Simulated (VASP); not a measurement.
The cell holds one Al3Sc (L1_2) (100) slab, with vacuum along c, ions free to move until forces fall under 0.03 eV/Å, no reconstruction beyond this cell, dipole correction on.

Given:

```
CELL_PARAMETERS angstrom
      4.10698     0.00000     0.00000
      0.00000     4.10698     0.00000
      0.00000     0.00000    27.34650
ATOMIC_POSITIONS crystal
  Sc 0.00000 0.00000 0.31128
  Sc 0.00000 0.00000 0.46187
  Sc 0.00000 0.00000 0.61200
  Al 0.50000 0.50000 0.31491
  Al 0.00000 0.50000 0.38603
  Al 0.50000 0.00000 0.38603
  Al 0.50000 0.50000 0.46254
  Al 0.00000 0.50000 0.53714
  Al 0.50000 0.00000 0.53714
  Al 0.50000 0.50000 0.61346
  Al 0.00000 0.50000 0.68879
  Al 0.50000 0.00000 0.68879
```

Method: PBE GGA, VASP's PBE PAW potentials (set 64) (plane waves; VASP). Settings: 400 eV cut-off, 7×7×1 Γ-centred mesh, first-order Methfessel-Paxton smearing of 0.10 eV, potentials Sc_sv Al.

Slab and bulk use different k-meshes, so the surface energy is good to a few per cent at best.

Problem. Predict its surface energy (mean of the two faces), work function, band gap (on the k-mesh).

Solution. 
| Property | Value |
|---|---|
| surface energy (mean of the two faces) | 1.35 J/m² |
| work function | 4.30 eV at the top face and 3.71 eV at the bottom face |
| band gap (on the k-mesh) | none (metal, semimetal or under 0.01 eV) |

The cell is a thin slab with vacuum, built from Al3Sc (L1_2): (100) face.
